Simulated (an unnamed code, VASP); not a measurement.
# Al20Ga7: VASP beside the unnamed code

Wanted: the spread between two codes on one cell, functional and k mesh. Of the first pair: The structure shown is the start of the unnamed-code relaxation below; VASP solves that cell, so the two are compared at the walk's first step.

Program: the unnamed code. Level of theory: plane waves, with VASP 6.6.1 beside it; PBEsol. Results are calculated unless marked as measured.

## 1. Set-up

The cell holds 27 atoms: 20 Al and 7 Ga. Its edges and angles: a = 8.732 Å, b = 8.732 Å, c = 8.732 Å, α = 60.0°, β = 60.0°, γ = 60.0°. It derives from Al and Ga. As first built, before any earlier steps moved the atoms or strained the cell (in the runner's words): kind random alloy; site Al; solute Ga; x 0.2593; order random; lattice volume linear between typed atomic volumes.

## 2. The unnamed code: relaxation, PBEsol

The unnamed code runs on its default PAW (the set named soft_2) files.

The two programs are compared at the cell with which this relaxation starts, whose forces are those of its first step.

Contents of input.yaml:

```yaml
crystal:
  lattice:
    - [0.0, 6.174690982, 6.174690982]
    - [6.174690982, 0.0, 6.174690982]
    - [6.174690982, 6.174690982, 0.0]
  atoms:
    - { symbol: Al, position: [0.0, 0.0, 0.0] }
    - { symbol: Ga, position: [0.0, 0.0, 0.3333333333] }
    - { symbol: Al, position: [0.0, 0.0, 0.6666666667] }
    - { symbol: Al, position: [0.0, 0.3333333333, 0.0] }
    - { symbol: Al, position: [0.0, 0.3333333333, 0.3333333333] }
    - { symbol: Al, position: [0.0, 0.3333333333, 0.6666666667] }
    - { symbol: Al, position: [0.0, 0.6666666667, 0.0] }
    - { symbol: Ga, position: [0.0, 0.6666666667, 0.3333333333] }
    - { symbol: Ga, position: [0.0, 0.6666666667, 0.6666666667] }
    - { symbol: Al, position: [0.3333333333, 0.0, 0.0] }
    - { symbol: Al, position: [0.3333333333, 0.0, 0.3333333333] }
    - { symbol: Al, position: [0.3333333333, 0.0, 0.6666666667] }
    - { symbol: Al, position: [0.3333333333, 0.3333333333, 0.0] }
    - { symbol: Ga, position: [0.3333333333, 0.3333333333, 0.3333333333] }
    - { symbol: Al, position: [0.3333333333, 0.3333333333, 0.6666666667] }
    - { symbol: Ga, position: [0.3333333333, 0.6666666667, 0.0] }
    - { symbol: Al, position: [0.3333333333, 0.6666666667, 0.3333333333] }
    - { symbol: Al, position: [0.3333333333, 0.6666666667, 0.6666666667] }
    - { symbol: Al, position: [0.6666666667, 0.0, 0.0] }
    - { symbol: Ga, position: [0.6666666667, 0.0, 0.3333333333] }
    - { symbol: Al, position: [0.6666666667, 0.0, 0.6666666667] }
    - { symbol: Al, position: [0.6666666667, 0.3333333333, 0.0] }
    - { symbol: Al, position: [0.6666666667, 0.3333333333, 0.3333333333] }
    - { symbol: Al, position: [0.6666666667, 0.3333333333, 0.6666666667] }
    - { symbol: Ga, position: [0.6666666667, 0.6666666667, 0.0] }
    - { symbol: Al, position: [0.6666666667, 0.6666666667, 0.3333333333] }
    - { symbol: Al, position: [0.6666666667, 0.6666666667, 0.6666666667] }
kpoints:
  mp_grid: { grid: [4, 4, 4] }
scf:
  occupations: { method: fermi_dirac, width: 0.08 }
  n_extra_bands: 27
hamiltonian:
  xc: pbesol
  pseudopotentials: { kind: paw }
output:
  forces: true
relax:
  f_tol: 0.04
  max_steps: 35
  cell: {}
```

Run with:

```console
$ dft run input.yaml --threads 4 --pin off --max-ram 14336MiB --backend cpu --events-out ev --progress --plain --runs-dir out
```

Numbers of over 12 decimals in the logs are rounded to 6 here.

The program printed:

```text
scf.n_extra_bands = 27 over 76 filled bands (N_el = 151.0): the run solves 103 bands
Engine: dft, aarch64-unknown-linux-gnu
Pseudopotentials: kind: paw
Pseudopotential: Al, paw, valence charge 3, recommended cutoff 420 eV (normal), Al.paw
Pseudopotential: Ga, paw, valence charge 13, recommended cutoff 420 eV (normal), Ga.paw
Functional definition: PBEsol
  exchange = pbesol_x
  correlation = pbesol_c
Crystal: 27 atoms, lattice volume = 470.843 Å³
Basis set: ecut = 420 eV, 9257 PW (Γ), exchange–correlation on 120×120×120 points (8 copies of the dense FFT grid, shifted against one another)
Bands: 103, of which v1, the nominal top of the filled ones, is band 76 counted from 1 (75 counted from 0)
Symmetry: 1 space group operations
Space group: P1 (ITA 1), of the structure as read, at distance tolerance 7.8e-5 Å
k-points: 36 of 64 (time reversal used)
Non-local potential: Al, projectors of the file, l = 0: 2, l = 1: 2, l = 2: 1
Non-local potential: Ga, projectors of the file, l = 0: 2, l = 1: 2, l = 2: 3, l = 3: 1
PAW form: soft (Blöchl's): semilocal exchange-correlation on the pseudo side does not see the compensation charge
PAW frozen core: Al, regenerated for the run's functional, and the local potential with it (the file was generated under x = pbe(κ = 0.804, μ = 0.219515), c = pbe(β = 0.066725))
PAW frozen core: Ga, regenerated for the run's functional, and the local potential with it (the file was generated under x = pbe(κ = 0.804, μ = 0.219515), c = pbe(β = 0.066725))
PAW one-centre angular grid: Al, 110 points (default); XC on 64 Gauss nodes
PAW one-centre angular grid: Ga, 590 points (default); XC on 64 Gauss nodes
Initial density: superposition of atomic densities (neutral atoms: chi_scale 0, normalization atom), corrected by the library's trained network
Initial wavefunctions: pseudopotential atomic-orbital guess
Functional: x = pbesol(κ = 0.804, μ = 0.123457), c = pbesol(β = 0.046)
SCF iter   1: F=—  HF=-36692.944269 eV  |F-HF|=—  |Δ(HF+E_count)|=         —  Δρ=1.44e-3  dr2=2.42e-2  ethr=1.77e-3  ⟨swp⟩=6.0  Hψ=15136  notcnv=0  defer=36
preconditioner: auto → Kerker (q_TF=auto, 2.257 Å⁻¹)  [metal: Δε(μ)=0.022 eV  Ē_g=11.542 eV  σ=0.080 eV  W_gap=0.07  n_scr=88 (ndim 8)  ℏωp=21.0 eV  f_vac=0.000  D(μ)=9.76/eV (n_scr^D=58)]
SCF iter   2: F=—  HF=-36692.931563 eV  |F-HF|=—  |Δ(HF+E_count)|=   1.27e-2  Δρ=1.05e-3  dr2=8.25e-3  ethr=1.60e-5  ⟨swp⟩=1.6  Hψ=4379  notcnv=0  defer=44
SCF iter   3: F=—  HF=-36692.931887 eV  |F-HF|=—  |Δ(HF+E_count)|=   3.25e-4  Δρ=9.95e-4  dr2=3.09e-3  ethr=5.46e-6  ⟨swp⟩=2.0  Hψ=6109  notcnv=0  defer=44
SCF iter   4: F=—  HF=-36692.928883 eV  |F-HF|=—  |Δ(HF+E_count)|=   3.00e-3  Δρ=3.16e-4  dr2=2.79e-4  ethr=2.05e-6  ⟨swp⟩=2.6  Hψ=5948  notcnv=0  defer=44
SCF iter   5: F=—  HF=-36692.928677 eV  |F-HF|=—  |Δ(HF+E_count)|=   2.06e-4  Δρ=5.42e-5  dr2=1.06e-5  ethr=1.84e-7  ⟨swp⟩=2.1  Hψ=6003  notcnv=0  defer=44
SCF iter   6: F=—  HF=-36692.928997 eV  |F-HF|=—  |Δ(HF+E_count)|=   3.20e-4  Δρ=1.50e-5  dr2=7.59e-7  ethr=7.03e-9  ⟨swp⟩=2.0  Hψ=6138  notcnv=0  defer=44
SCF iter   7: F=—  HF=-36692.928996 eV  |F-HF|=—  |Δ(HF+E_count)|=   7.02e-7  Δρ=7.62e-6  dr2=2.13e-7  ethr=6.62e-11  ⟨swp⟩=4.1  Hψ=12112  notcnv=0
SCF iter   8: F=-36692.928996 eV  HF=-36692.928996 eV  |F-HF|=4.20e-8  |Δ(HF+E_count)|=   6.65e-8  Δρ=3.08e-6  dr2=2.83e-8  ethr=6.62e-11  ⟨swp⟩=3.9  Hψ=10905  notcnv=0
SCF 1 converged in 8 iterations: F = -36692.928996 eV  dr2 = 2.83e-8
  greatest PAW one-centre occupation: 0.994 electrons in one spin orbital (limit 2), on the Ga atom at site 7 (counted from 0), in its partial waves of l = 2
relax step   1: F+E_penalty+E_count = -36692.92899602 eV  Δ(F+E_penalty+E_count) = +0.000e0 eV  max|allowed force component| = 1.660e-1 eV/Å  Δτ_max = 0.0000 Å  P = -4.018 GPa  Ω = 470.843 Å³  (8 SCF iters, dr2 threshold 1.00e-7 eV, accepted)
[...]
relax step   5: F+E_penalty+E_count = -36693.32274756 eV  Δ(F+E_penalty+E_count) = -2.295e-4 eV  max|allowed force component| = 2.208e-3 eV/Å  Δτ_max = 0.0026 Å  P = +0.003 GPa  Ω = 443.390 Å³  energy of the carried Pulay correction = +9.225e-3 eV  (5 SCF iters, dr2 threshold 1.65e-8 eV, accepted)
[...]
relax step   6: F+E_penalty+E_count = -36693.31521364 eV  Δ(F+E_penalty+E_count) = +7.534e-3 eV  max|allowed force component| = 2.391e-3 eV/Å  Δτ_max = 0.0000 Å  P = -0.017 GPa  Ω = 443.390 Å³  stress off target by 3.39e-2 GPa  SCF on the basis re-selected at this cell (its energy is not comparable with the rows above)  (6 SCF iters)
basis re-selected at this cell: Δ(F+E_penalty+E_count) = +7.534e-3 eV, ΔP = -0.020 GPa vs the last step (what re-selecting the basis moved, of the pressure what is left beyond the Pulay correction that the steps carried, after the strain that the cell walked since its last selection, with what the two solves' SCF thresholds leave and, on support functions, any second-order correction that the steps lacked; it is no m [...]
SCF converged after 6 iterations
Free energy (F): -36693.315214 eV
Harris-Foulkes:  -36693.315214 eV  (|F-HF|=1.46e-11)
Internal energy: -36693.125194 eV  (E = F + TS)
E sigma→0 (E₀):  -36693.220204 eV
Entropy (-TS):   -0.190020 eV (-7.038 meV/atom)
Fermi energy:    8.816936 eV
--- Per-component energies (eV) ---
  E_band       = -67.343311
  E_kinetic    = 1270.336448
  E_local      = -17417.240107  (includes V_loc(G=0)·N_el)
  E_nonlocal   = 3174.609845
  E_hartree    = 8410.987999
  E_xc         = -1275.270844
  E_vxc        = -998.839814  (∫ρ·V_xc dr)
  E_paw        = -22721.167240  (= ΣΔE_a)
  E_vpaw       = -2918.185113  (= ΣTr[D̂ρ^β])
  E_aug_tail   = -0.000906  (compensation charges beyond the density's cutoff)
  E_ewald      = -8141.804013
  E_core_change = 6.423625  (= ΣΔE_core)
  E_smearing   = -0.190020  (= −TS)
  E_closure    = 0.000000  (closes the sum)
  Σ components = -36693.315214   (vs F -36693.315214, Δ=0.00e0)
--- Forces (eV/Å), atoms counted from 1 ---
  atom   1  Al     0.00022420     0.00053490     0.00144891
  atom   2  Ga    -0.00029390     0.00033123     0.00239094
  atom   3  Al    -0.00026805    -0.00026267    -0.00033038
  atom   4  Al    -0.00045948    -0.00051776    -0.00162144
  atom   5  Al     0.00005979     0.00018722     0.00075101
  atom   6  Al     0.00079152    -0.00002140    -0.00026762
  atom   7  Al     0.00060381     0.00088985     0.00034764
  atom   8  Ga    -0.00055386    -0.00127849    -0.00203246
  atom   9  Ga    -0.00051741     0.00097033     0.00051518
  atom  10  Al     0.00018620     0.00011142    -0.00150269
  atom  11  Al     0.00026072    -0.00096275    -0.00031618
  atom  12  Al    -0.00069880     0.00106013    -0.00030514
  atom  13  Al     0.00018046     0.00009827     0.00055823
  atom  14  Ga     0.00003498     0.00055350    -0.00044304
  atom  15  Al     0.00035061    -0.00067755     0.00131027
  atom  16  Ga     0.00001620    -0.00181368     0.00096583
  atom  17  Al     0.00016933     0.00034884     0.00020044
  atom  18  Al     0.00058504    -0.00009935    -0.00114960
  atom  19  Al    -0.00024855    -0.00020460     0.00021816
  atom  20  Ga    -0.00037953     0.00088334    -0.00107992
  atom  21  Al    -0.00042678     0.00031792     0.00024027
  atom  22  Al    -0.00008805     0.00048091     0.00024736
  atom  23  Al     0.00006805    -0.00109371    -0.00017839
  atom  24  Al     0.00008971     0.00072466    -0.00111681
  atom  25  Ga     0.00105862     0.00034972    -0.00155083
  atom  26  Al    -0.00082380    -0.00023360     0.00155934
  atom  27  Al     0.00007892    -0.00067671     0.00114080
  max |Σ_I F_I| component: 1.23e-7 eV/Å
--- Stress (GPa, compression-positive) ---
       -0.032772      -0.003532      -0.003782
       -0.003532      -0.013156      -0.000739
       -0.003782      -0.000739      -0.004107
  P = ⅓ Tr σ = -0.0167 GPa (-0.167 kbar)
--- Relaxed structure (5 steps of the walk, 5 accepted, 1 SCFs on fresh bases) ---
  F+E_penalty+E_count = -36693.31521364 eV   max|allowed force component| = 2.391e-3 eV/Å   (the final SCF, on the basis selected at the relaxed cell)
  cell:  # Å, volume = 443.3897 Å³
    - [-0.0085376, 6.052772, 6.055964]
    - [6.036943, -0.00783239, 6.055259]
    - [6.036788, 6.051912, -0.00767764]
  atoms:
    - { symbol: Al, position: [-0.00146825, 0.00150753, -0.000226061] }
    - { symbol: Ga, position: [0.00404521, 0.00477937, 0.329495] }
    - { symbol: Al, position: [0.000522264, 0.000876909, 0.667529] }
    - { symbol: Al, position: [0.000544688, 0.333210, -6.78821727356782e-5] }
    - { symbol: Al, position: [-0.000652628, 0.334366, 0.332746] }
    - { symbol: Al, position: [-0.00128903, 0.331488, 0.669788] }
    - { symbol: Al, position: [-0.000665122, 0.666889, 8.36107777780759e-5] }
    - { symbol: Ga, position: [-0.00256382, 0.664677, 0.332874] }
    - { symbol: Ga, position: [0.00256947, 0.664614, 0.668292] }
    - { symbol: Al, position: [0.334723, 0.00126728, -0.00203386] }
    - { symbol: Al, position: [0.334365, -0.00116537, 0.332791] }
    - { symbol: Al, position: [0.333015, 0.000266817, 0.667335] }
    - { symbol: Al, position: [0.333480, 0.333209, -0.000881503] }
    - { symbol: Ga, position: [0.332542, 0.331650, 0.335678] }
    - { symbol: Al, position: [0.335174, 0.331062, 0.667924] }
    - { symbol: Ga, position: [0.331881, 0.670537, -0.00604276] }
    - { symbol: Al, position: [0.331194, 0.666521, 0.333092] }
    - { symbol: Al, position: [0.334981, 0.667091, 0.663864] }
    - { symbol: Al, position: [0.666823, 0.000800934, -0.000568756] }
    - { symbol: Ga, position: [0.665956, -0.00143387, 0.334500] }
    - { symbol: Al, position: [0.668031, -0.000516748, 0.666540] }
    - { symbol: Al, position: [0.666674, 0.333827, -0.000156782] }
    - { symbol: Al, position: [0.666139, 0.332757, 0.334641] }
    - { symbol: Al, position: [0.667040, 0.333664, 0.666341] }
    - { symbol: Ga, position: [0.664989, 0.666188, 0.00451116] }
    - { symbol: Al, position: [0.664287, 0.665583, 0.334625] }
    - { symbol: Al, position: [0.667661, 0.666285, 0.667327] }
```

Wall time 4.1 min (4 threads of Arm Neoverse V1, shared host); peak memory 2.1 GiB.

[end of part 1 of 3]

[Lines on the potential files, build, host, timing and source positions are cut from VASP's logs without a mark.]

[Logs are printed without paths, hosts, clocks, repeated set-up lines and the standing remarks that a program may print on its own settings, such as how far it seeks lower states.]

[Hosts, paths, dates, database ids (printed as entryN), source tags and the programs' standing remarks are cut or masked in the printed files.]

[VASP runs that did not converge can be left out without a line of their own.]
